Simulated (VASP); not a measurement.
A cell of Sr (fcc) near equilibrium:

```
CELL_PARAMETERS angstrom
      0.00000     3.00923     3.00923
      3.00923     0.00000     3.00923
      3.00923     3.00923     0.00000
ATOMIC_POSITIONS crystal
  Sr 0.00000 0.00000 0.00000
```

The numbers are results of PBE GGA, VASP's PBE PAW potentials (set 64) (plane waves; VASP), not measurements.

```tsv
run	ΔE (meV/atom)	σxx	σyy	σzz	largest shear component, with its sign (GPa)	largest force (eV/Å)
as it is	0.0	0.00	0.00	0.00	0.00	0.000
after one change	1.0	-0.19	-0.19	-0.34	0.00	0.000
```
Stress is in GPa, positive when the cell is compressed.

Problem. Name the change that produced these shifts.
(A) biaxial strain of +3.0 % in the xy plane
(B) uniaxial strain of +2.0 % along z
(C) biaxial strain of -4.0 % in the yz plane

Solution. B, uniaxial strain of +2.0 % along z

The crystal is elemental Sr in the fcc structure.
